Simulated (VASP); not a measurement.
Consider the following.

```xyz
4
Lattice="3.8542 0.0000 0.0000 -1.9271 3.3378 0.0000 0.0000 0.0000 6.3619" Properties=species:S:1:pos:R:3 pbc="T T T"
Si     0.0000     2.2252     0.4002
Si     1.9271     1.1126     5.9616
Si     1.9271     1.1126     3.5812
Si     0.0000     2.2252     2.7807
```

Method: PBE GGA, VASP's PBE PAW potentials (set 64) (plane waves; VASP). Run with 400 eV cut-off, 6×6×3 Γ-centred mesh, Gaussian smearing of 0.050 eV, potentials Si.

Estimate the energy per atom (σ→0).

The energy per atom (σ→0) comes out as -5.405 eV/atom.

The absolute energy has meaning only against runs of the same code, potentials and settings.

The structure comes from a computed database's Si entry (P6_3/mmc); how it stands against other phases isn't given here. It was relaxed first.
